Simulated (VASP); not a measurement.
# SnH₂ICl: training a force field on the fly

SnH₂ICl, molecule in box, 5 atoms in the cell. PBE, machine-learned force field trained on the fly; PAW potentials Cl, Sn, I, H (PBE set).

## Input

INCAR.step1:
```
PREC = Normal
ENCUT = 260
EDIFF = 1E-5
LREAL = False
ALGO = Fast
NELMIN = 4
NELM = 100
ISYM = 0
ISMEAR = 0
SIGMA = 0.05
LWAVE = False
LCHARG = False
IBRION = 0
ISIF = 2
TEBEG = 300
POTIM = 0.7
RANDOM_SEED = 997176 0 0
MDALGO = 1
ANDERSEN_PROB = 0.1
NSW = 160
ML_LMLFF = True
ML_MODE = train
ML_CTIFOR = 1E-6
ML_WTSIF = 1E-10
ML_NMDINT = 1
ML_ICRITERIA = 0
```

INCAR.step2:
```
PREC = Normal
ENCUT = 260
EDIFF = 1E-5
LREAL = False
ALGO = Fast
NELMIN = 4
NELM = 100
ISYM = 0
ISMEAR = 0
SIGMA = 0.05
LWAVE = False
LCHARG = False
IBRION = 0
ISIF = 2
TEBEG = 180
POTIM = 0.7
RANDOM_SEED = 217866 0 0
MDALGO = 3
LANGEVIN_GAMMA = 10 10 10 10
NSW = 2500
TEEND = 375
ML_LMLFF = True
ML_MODE = train
ML_CTIFOR = 0.02
ML_WTSIF = 1E-10
ML_NMDINT = 2
```

INCAR.step3:
```
PREC = Normal
ENCUT = 260
EDIFF = 1E-5
LREAL = False
ALGO = Fast
NELMIN = 4
NELM = 100
ISYM = 0
ISMEAR = 0
SIGMA = 0.05
LWAVE = False
LCHARG = False
ML_LMLFF = True
ML_MODE = refit
```

INCAR.step4:
```
PREC = Normal
ENCUT = 260
ISYM = 0
ISMEAR = 0
SIGMA = 0.05
LWAVE = False
LCHARG = False
ML_LMLFF = True
ML_MODE = run
NWRITE = 2
IBRION = -1
NSW = 0
```

INCAR.step5:
```
PREC = Normal
ENCUT = 260
EDIFF = 1E-5
LREAL = False
ALGO = Fast
NELMIN = 4
NELM = 100
ISYM = 0
ISMEAR = 0
SIGMA = 0.05
LWAVE = False
LCHARG = False
```

INCAR.step6:
```
PREC = Normal
ENCUT = 260
ISYM = 0
ISMEAR = 0
SIGMA = 0.05
LWAVE = False
LCHARG = False
ML_LMLFF = True
ML_MODE = run
NWRITE = 0
IBRION = 2
NSW = 300
EDIFFG = -2E-4
ISIF = 2
```

INCAR.step9, as INCAR.step6 but for:
```
- IBRION = 2
- NSW = 300
- EDIFFG = -2E-4
- ISIF = 2
+ IBRION = 5
+ NFREE = 2
+ POTIM = 0.01
+ NSW = 1
```

KPOINTS:
```
k-points
0
Gamma
  1 1 1
```

POSCAR.step1:
```
SnH2ICl
1.0
    9.5000000000      0.0000000000      0.0000000000
    0.0000000000      9.0000000000      0.0000000000
    0.0000000000      0.0000000000      9.5000000000
Cl Sn I H
1 1 1 2
Direct
    0.3167736900      0.5818500000      0.5374052600
    0.5294263200      0.4975388900      0.4469421100
    0.6832263100      0.3986611100      0.6620368400
    0.4914789500      0.3535055600      0.3379631600
    0.6108473700      0.6464944400      0.3734894700
```

Commands (each step's output is kept before the next begins):
```
cat potpaw_PBE.64/Cl/POTCAR potpaw_PBE.64/Sn/POTCAR potpaw_PBE.64/I/POTCAR potpaw_PBE.64/H/POTCAR > POTCAR
cp INCAR.step1 INCAR
cp POSCAR.step1 POSCAR
mpirun -np 4 vasp_gam > vasp.out
cp ML_ABN ../ML_AB
cp CONTCAR POSCAR
cp ../ML_AB ML_AB
cp INCAR.step2 INCAR
mpirun -np 4 vasp_gam > vasp.out
cp ML_ABN ../ML_AB
cp CONTCAR POSCAR
cp ../ML_AB ML_AB
cp INCAR.step3 INCAR
mpirun -np 4 vasp_gam > vasp.out
cp ML_FFN ../ML_FF
cp ../ML_FF ML_FF
rm ML_AB
cp INCAR.step4 INCAR
mpirun -np 4 vasp_gam > vasp.out
cp INCAR.step5 INCAR
mpirun -np 4 vasp_gam > vasp.out
cp INCAR.step6 INCAR
mpirun -np 4 vasp_gam > vasp.out
cp CONTCAR ../POSCAR.min
cp CONTCAR POSCAR
cp INCAR.step5 INCAR
mpirun -np 4 vasp_gam > vasp.out
cp INCAR.step4 INCAR
mpirun -np 4 vasp_gam > vasp.out
cp INCAR.step9 INCAR
mpirun -np 4 vasp_gam > vasp.out
# HESSEMAT: energy, positions and Cartesian Hessian from this step
cp HESSEMAT ../HESSEMAT
```

## Result

- Force error of the fit (eV/Å): 0.017
- Energy error of the fit (eV/atom): 0.0008
- DFT steps: 189

The training runs are MD at 180 to 375 K, 1.9 ps in all.

Between the relaxed minimum and a frame of the training run, the force field gives 0.187 eV and DFT 0.093 eV.

So the force field is off by 0.09 eV there.

ML_LOGFILE.step1:
```
# STATUS This line describes the overall status of each step.
# STATUS
# STATUS nstep ..... MD time step or input structure counter
# STATUS state ..... One-word description of step action
# STATUS             - "accurate"  (1) : Errors are low, force field is used
# STATUS             - "threshold" (2) : Errors exceeded threshold, structure is sampled from ab initio
# STATUS             - "learning"  (3) : Stored configurations are used for training force field
# STATUS             - "critical"  (4) : Errors are high, ab initio sampling and learning is enforced
# STATUS             - "predict"   (5) : Force field is used in prediction mode only, no error checking
# STATUS             - "predfast"  (6) : Prediction mode only, no error checking, no error estimates
# STATUS             - "interval"  (7) : Errors exceeded threshold, but too close to last sampling (ML_NMDINT)
# STATUS is ........ Integer representation of above one-word description (integer in parenthesis)
# STATUS doabin .... Perform ab initio calculation (T/F)
# STATUS iff ....... Force field available (T/F, False after startup hints to possible convergence problems)
[... 34 lines left out ...]
BEEF                  157   3.12188496E-06   1.95472329E-03   8.57031339E-04   1.00000000E-06   2.81257966E-02   1.77470179E-02
BEEF                  158   3.03775921E-06   1.83845318E-03   8.31095130E-04   1.00000000E-06   2.80458152E-02   1.78398411E-02
BEEF                  159   2.73125865E-06   1.53759576E-03   7.26764144E-04   1.00000000E-06   2.78130454E-02   1.75783285E-02
BEEF                  160   2.51519380E-06   1.48034203E-03   6.91661902E-04   1.00000000E-06   2.74155971E-02   1.72983062E-02
ERR                   157   3.95393129E-05   3.60313774E-03   1.34644019E+00
ERR                   158   3.89222547E-05   3.60487728E-03   1.34431266E+00
ERR                   159   3.86823079E-05   3.60773043E-03   1.34802967E+00
ERR                   160   3.81251603E-05   3.59623248E-03   1.34411087E+00
```

ML_LOGFILE.step2:
```
# STATUS This line describes the overall status of each step.
# STATUS
# STATUS nstep ..... MD time step or input structure counter
# STATUS state ..... One-word description of step action
# STATUS             - "accurate"  (1) : Errors are low, force field is used
# STATUS             - "threshold" (2) : Errors exceeded threshold, structure is sampled from ab initio
# STATUS             - "learning"  (3) : Stored configurations are used for training force field
# STATUS             - "critical"  (4) : Errors are high, ab initio sampling and learning is enforced
# STATUS             - "predict"   (5) : Force field is used in prediction mode only, no error checking
# STATUS             - "predfast"  (6) : Prediction mode only, no error checking, no error estimates
# STATUS             - "interval"  (7) : Errors exceeded threshold, but too close to last sampling (ML_NMDINT)
# STATUS is ........ Integer representation of above one-word description (integer in parenthesis)
# STATUS doabin .... Perform ab initio calculation (T/F)
# STATUS iff ....... Force field available (T/F, False after startup hints to possible convergence problems)
[... 34 lines left out ...]
BEEF                 2497   2.57906078E-05   5.42943094E-03   2.49609745E-03   2.00000000E-02   3.96920570E-02   2.61533205E-02
BEEF                 2498   2.52718248E-05   5.10429922E-03   2.38498860E-03   2.00000000E-02   3.92562111E-02   2.59940575E-02
BEEF                 2499   2.49902485E-05   4.86406074E-03   2.30487370E-03   2.00000000E-02   3.88884941E-02   2.58809843E-02
BEEF                 2500   2.64404919E-05   4.72984473E-03   2.26984552E-03   2.00000000E-02   4.07109280E-02   2.67780663E-02
ERR                   927   7.11267588E-05   3.58219390E-03   1.15855212E+00
ERR                  1052   1.06697426E-04   4.15700793E-03   1.12273818E+00
ERR                  2033   1.00715665E-04   4.16941974E-03   1.11800413E+00
ERR                  2500   1.04933799E-04   4.27874511E-03   1.10475991E+00
```

ML_LOGFILE.step3:
```
# STATUS This line describes the overall status of each step.
# STATUS
# STATUS nstep ..... MD time step or input structure counter
# STATUS state ..... One-word description of step action
# STATUS             - "accurate"  (1) : Errors are low, force field is used
# STATUS             - "threshold" (2) : Errors exceeded threshold, structure is sampled from ab initio
# STATUS             - "learning"  (3) : Stored configurations are used for training force field
# STATUS             - "critical"  (4) : Errors are high, ab initio sampling and learning is enforced
# STATUS             - "predict"   (5) : Force field is used in prediction mode only, no error checking
# STATUS             - "predfast"  (6) : Prediction mode only, no error checking, no error estimates
# STATUS             - "interval"  (7) : Errors exceeded threshold, but too close to last sampling (ML_NMDINT)
# STATUS is ........ Integer representation of above one-word description (integer in parenthesis)
# STATUS doabin .... Perform ab initio calculation (T/F)
# STATUS iff ....... Force field available (T/F, False after startup hints to possible convergence problems)
[... 20 lines left out ...]
# BEEF bee_ave_stress ... Bayesian error estimate of stresses (average) (kB)
# BEEF              nstep       bee_energy    bee_max_force    bee_ave_force        threshold   bee_max_stress   bee_ave_stress
# BEEF                  2                3                4                5                6                7                8
# SPRSC This line shows the results of sparsification regarding the number
# SPRSC of reference structures and local reference configurations.
# SPRSC
STATUS                  0  learning  3      T      F         0         0
STATUS                  1  accurate  1      F      T         1         1
SPRSC                   0       187       187 Cl        40        40 Sn        59        59 I         35        35 H         90        90
ERR                     0   8.17629760E-04   1.70581399E-02   6.81936760E-02
```

Limits: the nuclei move classically; the refit leaves out ML_WTSIF, which the training sets, so it also fits the stress of the vacuum and its force errors grow; set it there too.

VASP 6.6.1 took 289 s on 4 cores (Intel Xeon Platinum 8488C (Sapphire Rapids)), a shared host.
